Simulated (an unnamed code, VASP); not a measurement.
**AlGa6N7 (GaN/AlN (0001) stack, 12 and 2 bilayers, on GaN) in two plane-wave programs**

Wanted: the spread between two codes on one cell, functional and k mesh. The structure shown is the start of the unnamed-code relaxation below; VASP solves that cell, so the two are compared at the walk's first step.

Main program and level: unnamed code; plane waves, with VASP 6.6.1 beside it; PBE.

## 1. The structure

The cell holds 112 atoms: 48 Ga, 56 N and 8 Al. Cell: a = 6.440 Å, b = 6.440 Å, c = 36.440 Å, α = 90.0°, β = 90.0°, γ = 120.0°. It derives from GaN (wurtzite GaN). Wurtzite (0001) bilayers, 2 x 2 surface cells at the lattice constant of GaN (3.22 A): 12 of GaN and 2 of AlN, periodic; (so at first; earlier steps may have moved the atoms), displaced by a Gaussian of 0.015 A. Lattice constants are starting values near those of PBE. The structure's axis is c.

## 2. The unnamed code: relaxation, PBE

The unnamed code runs on its default PAW (the set named soft_2) files.

The two programs are compared at the cell with which this relaxation starts, whose forces are those of its first step.

File input.yaml:

```yaml
crystal:
  lattice:
    - [6.44, 0.0, 0.0]
    - [-3.22, 5.5772, 0.0]
    - [0.0, 0.0, 36.44]
  atoms:
    - { symbol: Ga, position: [0.16562, 0.33318, 0.01668] }
    - { symbol: "N", position: [0.16808, 0.32851, 0.07155] }
    - { symbol: Ga, position: [0.9995, 0.99665, 0.08903] }
    - { symbol: "N", position: [0.99862, 0.00148, 0.14474] }
    - { symbol: Ga, position: [0.16526, 0.33033, 0.16158] }
    - { symbol: "N", position: [0.16525, 0.33328, 0.21618] }
    - { symbol: Ga, position: [0.99827, 2.0e-05, 0.2329] }
    - { symbol: "N", position: [0.99998, 0.00069, 0.28719] }
    - { symbol: Ga, position: [0.16556, 0.3327, 0.3049] }
    - { symbol: "N", position: [0.16199, 0.32951, 0.35943] }
    - { symbol: Ga, position: [0.00237, 0.006, 0.37606] }
    - { symbol: "N", position: [0.00076, 0.001, 0.43195] }
    - { symbol: Ga, position: [0.1667, 0.33106, 0.44896] }
    - { symbol: "N", position: [0.16751, 0.33249, 0.50361] }
    - { symbol: Ga, position: [0.99798, 0.00466, 0.52146] }
    - { symbol: "N", position: [4.0e-05, 0.00164, 0.57521] }
    - { symbol: Ga, position: [0.16485, 0.33357, 0.59317] }
    - { symbol: "N", position: [0.16527, 0.33232, 0.64706] }
    - { symbol: Ga, position: [0.00273, 0.00344, 0.66439] }
    - { symbol: "N", position: [0.00147, 0.00058, 0.71823] }
    - { symbol: Ga, position: [0.16551, 0.33298, 0.73654] }
    - { symbol: "N", position: [0.16468, 0.32785, 0.79091] }
    - { symbol: Ga, position: [0.99649, 0.99613, 0.80867] }
    - { symbol: "N", position: [0.00083, 0.99824, 0.86313] }
    - { symbol: Al, position: [0.16587, 0.33351, 0.87825] }
    - { symbol: "N", position: [0.16678, 0.32618, 0.93136] }
    - { symbol: Al, position: [0.99888, 0.99453, 0.94723] }
    - { symbol: "N", position: [0.00093, 0.00222, 0.00051] }
    - { symbol: Ga, position: [0.16386, 0.82961, 0.01813] }
    - { symbol: "N", position: [0.16888, 0.83209, 0.07204] }
    - { symbol: Ga, position: [0.00165, 0.50152, 0.08955] }
    - { symbol: "N", position: [0.00094, 0.49533, 0.14423] }
    - { symbol: Ga, position: [0.16726, 0.83275, 0.16184] }
    - { symbol: "N", position: [0.16277, 0.83646, 0.21586] }
    - { symbol: Ga, position: [0.99794, 0.50116, 0.23313] }
    - { symbol: "N", position: [0.00849, 0.50494, 0.28778] }
    - { symbol: Ga, position: [0.16421, 0.83176, 0.30503] }
    - { symbol: "N", position: [0.16415, 0.83091, 0.35925] }
    - { symbol: Ga, position: [0.99866, 0.49861, 0.37677] }
    - { symbol: "N", position: [0.00127, 0.50686, 0.43079] }
    - { symbol: Ga, position: [0.16487, 0.8345, 0.44882] }
    - { symbol: "N", position: [0.16873, 0.83548, 0.50381] }
    - { symbol: Ga, position: [0.00042, 0.49733, 0.52131] }
    - { symbol: "N", position: [0.99574, 0.49969, 0.57499] }
    - { symbol: Ga, position: [0.16499, 0.83492, 0.59268] }
    - { symbol: "N", position: [0.16705, 0.82935, 0.64744] }
    - { symbol: Ga, position: [0.00133, 0.50034, 0.66407] }
    - { symbol: "N", position: [0.99733, 0.49584, 0.71813] }
    - { symbol: Ga, position: [0.17561, 0.83594, 0.73729] }
    - { symbol: "N", position: [0.1666, 0.83521, 0.79118] }
    - { symbol: Ga, position: [0.00141, 0.50001, 0.80836] }
    - { symbol: "N", position: [0.996, 0.50164, 0.86296] }
    - { symbol: Al, position: [0.1689, 0.8326, 0.87942] }
    - { symbol: "N", position: [0.16394, 0.82996, 0.93178] }
    - { symbol: Al, position: [0.99722, 0.49663, 0.94736] }
    - { symbol: "N", position: [0.00209, 0.50065, 0.0002] }
    - { symbol: Ga, position: [0.67734, 0.33554, 0.01819] }
    - { symbol: "N", position: [0.66253, 0.33432, 0.07222] }
    - { symbol: Ga, position: [0.49797, 0.99764, 0.08963] }
    - { symbol: "N", position: [0.49847, 0.9984, 0.14427] }
    - { symbol: Ga, position: [0.67018, 0.33415, 0.16117] }
    - { symbol: "N", position: [0.66898, 0.33556, 0.21596] }
    - { symbol: Ga, position: [0.49616, 0.99909, 0.23341] }
    - { symbol: "N", position: [0.50274, 0.00258, 0.28791] }
    - { symbol: Ga, position: [0.66307, 0.33143, 0.30466] }
    - { symbol: "N", position: [0.67111, 0.33382, 0.35972] }
    - { symbol: Ga, position: [0.50196, 0.99912, 0.37658] }
    - { symbol: "N", position: [0.49881, 0.9996, 0.43201] }
    - { symbol: Ga, position: [0.66723, 0.33041, 0.44923] }
    - { symbol: "N", position: [0.66695, 0.33048, 0.50325] }
    - { symbol: Ga, position: [0.49613, 0.00089, 0.52073] }
    - { symbol: "N", position: [0.49592, 0.99812, 0.57529] }
    - { symbol: Ga, position: [0.66578, 0.33414, 0.59298] }
    - { symbol: "N", position: [0.66429, 0.33249, 0.64797] }
    - { symbol: Ga, position: [0.49914, 0.99772, 0.66468] }
    - { symbol: "N", position: [0.49841, 0.00305, 0.71914] }
    - { symbol: Ga, position: [0.67041, 0.33576, 0.73671] }
    - { symbol: "N", position: [0.6692, 0.33385, 0.79062] }
    - { symbol: Ga, position: [0.49701, 0.99879, 0.80742] }
    - { symbol: "N", position: [0.50195, 0.99539, 0.86276] }
    - { symbol: Al, position: [0.66087, 0.32789, 0.87867] }
    - { symbol: "N", position: [0.66574, 0.3329, 0.93162] }
    - { symbol: Al, position: [0.49907, 0.00102, 0.94752] }
    - { symbol: "N", position: [0.49884, 0.99924, 0.00022] }
    - { symbol: Ga, position: [0.66701, 0.83376, 0.01659] }
    - { symbol: "N", position: [0.66731, 0.83435, 0.07184] }
    - { symbol: Ga, position: [0.50334, 0.50512, 0.0895] }
    - { symbol: "N", position: [0.50041, 0.49771, 0.14345] }
    - { symbol: Ga, position: [0.66418, 0.83059, 0.16136] }
    - { symbol: "N", position: [0.66426, 0.83286, 0.21511] }
    - { symbol: Ga, position: [0.49524, 0.49818, 0.23282] }
    - { symbol: "N", position: [0.49766, 0.49835, 0.28745] }
    - { symbol: Ga, position: [0.67094, 0.83702, 0.30546] }
    - { symbol: "N", position: [0.66784, 0.83736, 0.35886] }
    - { symbol: Ga, position: [0.49565, 0.50072, 0.37706] }
    - { symbol: "N", position: [0.49972, 0.50009, 0.43072] }
    - { symbol: Ga, position: [0.66563, 0.83665, 0.44938] }
    - { symbol: "N", position: [0.66758, 0.83853, 0.50285] }
    - { symbol: Ga, position: [0.49906, 0.50079, 0.52036] }
    - { symbol: "N", position: [0.49863, 0.49953, 0.57503] }
    - { symbol: Ga, position: [0.66949, 0.83493, 0.5923] }
    - { symbol: "N", position: [0.66532, 0.83382, 0.64706] }
    - { symbol: Ga, position: [0.49874, 0.50114, 0.66499] }
    - { symbol: "N", position: [0.49959, 0.50212, 0.71832] }
    - { symbol: Ga, position: [0.66359, 0.83468, 0.73621] }
    - { symbol: "N", position: [0.66399, 0.83262, 0.79061] }
    - { symbol: Ga, position: [0.4988, 0.49609, 0.8083] }
    - { symbol: "N", position: [0.50751, 0.5003, 0.862] }
    - { symbol: Al, position: [0.6688, 0.83481, 0.87927] }
    - { symbol: "N", position: [0.66613, 0.83158, 0.93197] }
    - { symbol: Al, position: [0.49924, 0.49516, 0.94762] }
    - { symbol: "N", position: [0.50095, 0.50299, 0.99985] }
kpoints:
  mp_grid: { grid: [3, 3, 1] }
hamiltonian:
  xc: pbe
scf:
  occupations: { method: fermi_dirac, width: 0.025 }
output:
  forces: true
relax:
  f_tol: 0.04
  max_steps: 150
  cell: { fix: [a, b, alpha, beta, gamma] }
```

Started as:

```bash
$ dft run input.yaml --threads 5 --pin off --max-ram 76800MiB --backend cuda --events-out ev --progress --plain --runs-dir out
```

Numbers of over 12 decimals in the logs are rounded to 6 here.

The program printed:

```text
Engine: dft, x86_64-unknown-linux-gnu
Pseudopotentials: kind: paw
Pseudopotential: Ga, paw, valence charge 13, recommended cutoff 420 eV (normal), Ga.paw
Pseudopotential: N, paw, valence charge 5, recommended cutoff 420 eV (normal), N.paw
Pseudopotential: Al, paw, valence charge 3, recommended cutoff 420 eV (normal), Al.paw
Functional definition: PBE
  parameter kappa = 0.804
  parameter beta = 0.066725
  exchange = pbe_x(kappa = kappa, mu = beta*pi^2/3)
  correlation = pbe_c(beta = beta)
device memory: the entry about to start is reckoned to put 28.4 GiB on a device that reports 78.0 GiB free
GPU FFT provider: cuFFT
GPU libraries: cuBLAS 13.8.2, cuFFT 12.4.0, cuSOLVER 12.3.4
Crystal: 112 atoms, lattice volume = 1308.822 Å³
Basis set: ecut = 420 eV, 25681 PW (Γ), exchange–correlation on 90×90×500 points (8 copies of the dense FFT grid, shifted against one another)
Bands: 576, of which v1, the nominal top of the filled ones, is band 464 counted from 1 (463 counted from 0)
Symmetry: 1 space group operations
Space group: P1 (ITA 1), of the structure as read, at distance tolerance 1.1e-4 Å
k-points: 5 of 9 (time reversal used)
Non-local potential: Ga, projectors of the file, l = 0: 2, l = 1: 2, l = 2: 3, l = 3: 1
Non-local potential: N, projectors of the file, l = 0: 2, l = 1: 2, l = 2: 1
Non-local potential: Al, projectors of the file, l = 0: 2, l = 1: 2, l = 2: 1
PAW form: soft (Blöchl's): semilocal exchange-correlation on the pseudo side does not see the compensation charge
PAW one-centre angular grid: Ga, 590 points (default); XC on 64 Gauss nodes
PAW one-centre angular grid: N, 110 points (default); XC on 64 Gauss nodes
PAW one-centre angular grid: Al, 110 points (default); XC on 64 Gauss nodes
Initial density: superposition of atomic densities (neutral atoms: chi_scale 0, normalization atom), corrected by the library's trained network
Initial wavefunctions: pseudopotential atomic-orbital guess
GPU buffer pool allocated for 506250 grid points (all kernels)
GPU transforms: local potential and band sums: pruned to the plane-wave sphere, on 45×45×243
Functional: x = pbe(κ = 0.804, μ = 0.219515), c = pbe(β = 0.066725)
SCF iter   1: F=—  HF=-207452.847169 eV  |F-HF|=—  |Δ(HF+E_count)|=         —  Δρ=1.01e-3  dr2=6.71e-2  ethr=1.77e-3  ⟨swp⟩=6.0  Hψ=10608  notcnv=0  defer=54
preconditioner: auto → Resta (q_TF=auto, 2.576 Å⁻¹)  ε∞=4.7  [insulator: Δε(μ)=1.766 eV  Ē_g=16.146 eV  σ=0.025 eV  W_gap=1.00  n_scr=394 (ndim 8)  ℏωp=31.3 eV  f_vac=0.005  D(μ)=0.00/eV (n_scr^D=0)  ε∞_Penn≈4.7]
SCF iter   2: F=—  HF=-207452.851675 eV  |F-HF|=—  |Δ(HF+E_count)|=   4.51e-3  Δρ=6.19e-4  dr2=4.33e-2  ethr=7.23e-6  ⟨swp⟩=2.0  Hψ=4872  notcnv=0  defer=388
SCF iter   3: F=—  HF=-207452.851263 eV  |F-HF|=—  |Δ(HF+E_count)|=   4.12e-4  Δρ=4.13e-4  dr2=1.15e-2  ethr=4.66e-6  ⟨swp⟩=2.2  Hψ=4470  notcnv=0  defer=388
SCF iter   4: F=—  HF=-207452.847474 eV  |F-HF|=—  |Δ(HF+E_count)|=   3.79e-3  Δρ=1.93e-4  dr2=4.71e-3  ethr=1.24e-6  ⟨swp⟩=2.0  Hψ=4416  notcnv=0  defer=388
SCF iter   5: F=—  HF=-207452.847687 eV  |F-HF|=—  |Δ(HF+E_count)|=   2.13e-4  Δρ=1.02e-4  dr2=1.18e-3  ethr=5.07e-7  ⟨swp⟩=2.0  Hψ=2793  notcnv=0  defer=388
SCF iter   6: F=—  HF=-207452.846905 eV  |F-HF|=—  |Δ(HF+E_count)|=   7.82e-4  Δρ=4.25e-5  dr2=1.94e-4  ethr=1.27e-7  ⟨swp⟩=2.0  Hψ=2999  notcnv=0  defer=388
SCF iter   7: F=—  HF=-207452.846860 eV  |F-HF|=—  |Δ(HF+E_count)|=   4.53e-5  Δρ=1.89e-5  dr2=1.21e-5  ethr=2.09e-8  ⟨swp⟩=2.0  Hψ=3189  notcnv=0  defer=388
SCF iter   8: F=—  HF=-207452.849712 eV  |F-HF|=—  |Δ(HF+E_count)|=   2.85e-3  Δρ=1.25e-5  dr2=1.87e-6  ethr=1.30e-9  ⟨swp⟩=2.0  Hψ=5196  notcnv=0  defer=527
SCF iter   9: F=—  HF=-207452.849711 eV  |F-HF|=—  |Δ(HF+E_count)|=   1.21e-6  Δρ=4.41e-6  dr2=4.75e-7  ethr=2.01e-10  ⟨swp⟩=2.2  Hψ=4665  notcnv=0  defer=527
SCF iter  10: F=—  HF=-207452.849711 eV  |F-HF|=—  |Δ(HF+E_count)|=   1.43e-8  Δρ=1.23e-6  dr2=1.38e-7  ethr=5.12e-11  ⟨swp⟩=2.0  Hψ=4646  notcnv=0  defer=527
SCF iter  11: F=-207452.849711 eV  HF=-207452.849711 eV  |F-HF|=4.85e-8  |Δ(HF+E_count)|=   6.11e-9  Δρ=5.77e-7  dr2=5.05e-8  ethr=1.08e-11  ⟨swp⟩=3.0  Hψ=7463  notcnv=0
SCF 1 converged in 11 iterations: F = -207452.849711 eV  dr2 = 5.05e-8
  greatest PAW one-centre occupation: 0.995 electrons in one spin orbital (limit 2), on the Ga atom at site 0 (counted from 0), in its partial waves of l = 2
relax step   1: F+E_penalty+E_count = -207452.84971098 eV  Δ(F+E_penalty+E_count) = +0.000e0 eV  max|allowed force component| = 1.134e0 eV/Å  Δτ_max = 0.0000 Å  P = -1.165 GPa  Ω = 1308.822 Å³  fix = [a, b, alpha, beta, gamma]  reactions: a -1.577, b -1.486 GPa; alpha -0.003, beta -0.011, gamma +0.682 GPa/rad  (11 SCF iters, dr2 threshold 1.00e-7 eV, accepted)
[...]
- { symbol: N, position: [0.999741, -0.000192366, 0.287470] }
    - { symbol: Ga, position: [0.166407, 0.333141, 0.305087] }
    - { symbol: N, position: [0.166377, 0.333145, 0.359428] }
    - { symbol: Ga, position: [-0.000292788, -0.000184757, 0.377045] }
    - { symbol: N, position: [-0.00032524, -0.000190567, 0.431385] }
    - { symbol: Ga, position: [0.166345, 0.333140, 0.449001] }
    - { symbol: N, position: [0.166322, 0.333126, 0.503340] }
    - { symbol: Ga, position: [0.999649, -0.000208452, 0.520957] }
    - { symbol: N, position: [-0.000365323, -0.000231401, 0.575295] }
    - { symbol: Ga, position: [0.166304, 0.333100, 0.592913] }
    - { symbol: N, position: [0.166317, 0.333094, 0.647251] }
    - { symbol: Ga, position: [-0.000343228, -0.000237656, 0.664868] }
    - { symbol: N, position: [-0.000298881, -0.000233889, 0.719210] }
    - { symbol: Ga, position: [0.166371, 0.333098, 0.736820] }
    - { symbol: N, position: [0.166435, 0.333097, 0.791170] }
    - { symbol: Ga, position: [0.999760, 0.999763, 0.808860] }
    - { symbol: N, position: [-0.000181398, 0.999762, 0.863338] }
    - { symbol: Al, position: [0.166479, 0.333094, 0.878895] }
    - { symbol: N, position: [0.166470, 0.333098, 0.931228] }
    - { symbol: Al, position: [0.999810, 0.999765, 0.947028] }
    - { symbol: N, position: [-0.000229618, -0.000236515, -0.000611906] }
    - { symbol: Ga, position: [0.166441, 0.833092, 0.017302] }
    - { symbol: N, position: [0.166418, 0.833090, 0.071613] }
    - { symbol: Ga, position: [-0.000241723, 0.499763, 0.089220] }
    - { symbol: N, position: [-0.0002345, 0.499777, 0.143560] }
    - { symbol: Ga, position: [0.166432, 0.833117, 0.161174] }
    - { symbol: N, position: [0.166430, 0.833132, 0.215514] }
    - { symbol: Ga, position: [0.999762, 0.499797, 0.233129] }
    - { symbol: N, position: [-0.000253435, 0.499810, 0.287470] }
    - { symbol: Ga, position: [0.166404, 0.833140, 0.305088] }
    - { symbol: N, position: [0.166377, 0.833148, 0.359428] }
    - { symbol: Ga, position: [0.999707, 0.499813, 0.377044] }
    - { symbol: N, position: [-0.000319236, 0.499812, 0.431384] }
    - { symbol: Ga, position: [0.166342, 0.833143, 0.449001] }
    - { symbol: N, position: [0.166319, 0.833125, 0.503341] }
    - { symbol: Ga, position: [-0.000347235, 0.499789, 0.520958] }
    - { symbol: N, position: [0.999635, 0.499767, 0.575295] }
    - { symbol: Ga, position: [0.166303, 0.833102, 0.592912] }
    - { symbol: N, position: [0.166315, 0.833091, 0.647251] }
    - { symbol: Ga, position: [-0.000345147, 0.499762, 0.664869] }
    - { symbol: N, position: [0.999700, 0.499767, 0.719211] }
    - { symbol: Ga, position: [0.166375, 0.833102, 0.736821] }
    - { symbol: N, position: [0.166430, 0.833096, 0.791170] }
    - { symbol: Ga, position: [-0.000235726, 0.499757, 0.808861] }
    - { symbol: N, position: [0.999817, 0.499758, 0.863339] }
    - { symbol: Al, position: [0.166476, 0.833090, 0.878896] }
    - { symbol: N, position: [0.166466, 0.833095, 0.931228] }
    - { symbol: Al, position: [0.999800, 0.499763, 0.947028] }
[...]
- { symbol: Ga, position: [0.666446, 0.333105, 0.017302] }
[...]
- { symbol: Ga, position: [0.499753, 0.999763, 0.089218] }
[...]
- { symbol: Ga, position: [0.666431, 0.333115, 0.161174] }
[...]
- { symbol: Ga, position: [0.499760, 0.999797, 0.233130] }
[...]
- { symbol: Al, position: [0.666474, 0.333102, 0.878896] }
[...]
- { symbol: Al, position: [0.499801, -0.000226232, 0.947028] }
[...]
- { symbol: Ga, position: [0.666407, 0.833144, 0.305088] }
[...]
- { symbol: Ga, position: [0.499707, 0.499812, 0.377045] }
[...]
- { symbol: Ga, position: [0.666340, 0.833143, 0.449002] }
    - { symbol: N, position: [0.666316, 0.833123, 0.503341] }
    - { symbol: Ga, position: [0.499650, 0.499788, 0.520958] }
    - { symbol: N, position: [0.499636, 0.499769, 0.575296] }
    - { symbol: Ga, position: [0.666305, 0.833102, 0.592913] }
    - { symbol: N, position: [0.666317, 0.833094, 0.647252] }
    - { symbol: Ga, position: [0.499654, 0.499762, 0.664869] }
    - { symbol: N, position: [0.499697, 0.499767, 0.719211] }
    - { symbol: Ga, position: [0.666370, 0.833101, 0.736819] }
    - { symbol: N, position: [0.666430, 0.833106, 0.791170] }
    - { symbol: Ga, position: [0.499764, 0.499773, 0.808862] }
    - { symbol: N, position: [0.499819, 0.499767, 0.863339] }
    - { symbol: Al, position: [0.666482, 0.833106, 0.878894] }
    - { symbol: N, position: [0.666466, 0.833106, 0.931228] }
    - { symbol: Al, position: [0.499800, 0.499769, 0.947028] }
    - { symbol: N, position: [0.499768, 0.499772, 0.999388] }
```

It took 19 s on 1 × NVIDIA H100 80GB HBM3 with 5 threads of AMD EPYC 7R13 (Zen 3), shared host; peak memory 1.5 GiB.

[end of part 1 of 2]

[Lines on the potential files, build, host, timing and source positions are cut from VASP's logs without a mark.]

[Logs are printed without paths, hosts, clocks, repeated set-up lines and the standing remarks that a program may print on its own settings, such as how far it seeks lower states.]

[Hosts, paths, dates, database ids (printed as entryN), source tags and the programs' standing remarks are cut or masked in the printed files.]

[VASP runs that did not converge can be left out without a line of their own.]
